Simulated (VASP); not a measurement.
Here is the system:

```xyz
4
Lattice="3.5036 0.0000 0.0000 0.0000 3.5036 0.0000 0.0000 0.0000 3.5036" Properties=species:S:1:pos:R:3 pbc="T T T"
Si     0.0000     0.0000     0.0000
Ni     0.0000     1.7518     1.7518
Ni     1.7518     0.1000     1.7518
Ni     1.7518     1.7518     0.0000
```

Method: PBE GGA, VASP's PBE PAW potentials (set 64) (plane waves; VASP). Numerical set-up: 480 eV cut-off, 8×8×8 Γ-centred mesh, first-order Methfessel-Paxton smearing of 0.10 eV, potentials Si Ni.

**Question.** Give the force on each atom (eV/Å).

**Answer.** 
| atom | Fx | Fy | Fz |
|---|---|---|---|
| Si1 | 0.000 | -0.047 | 0.000 |
| Ni2 | 0.000 | 0.653 | 0.000 |
| Ni3 | 0.000 | -1.259 | 0.000 |
| Ni4 | 0.000 | 0.653 | 0.000 |

**Question.** Give the stress tensor in GPa (positive for a compressed cell).

**Answer.** 
```
1.14  0.00  0.00
0.00  1.22  0.00
0.00  0.00  1.14
```
The pressure is its mean diagonal, 1.17 GPa.

The compound is Ni3Si in the L1_2 structure. This cell was strained or had an atom moved on purpose. The run is not spin-polarised, so no magnetic state was tried.
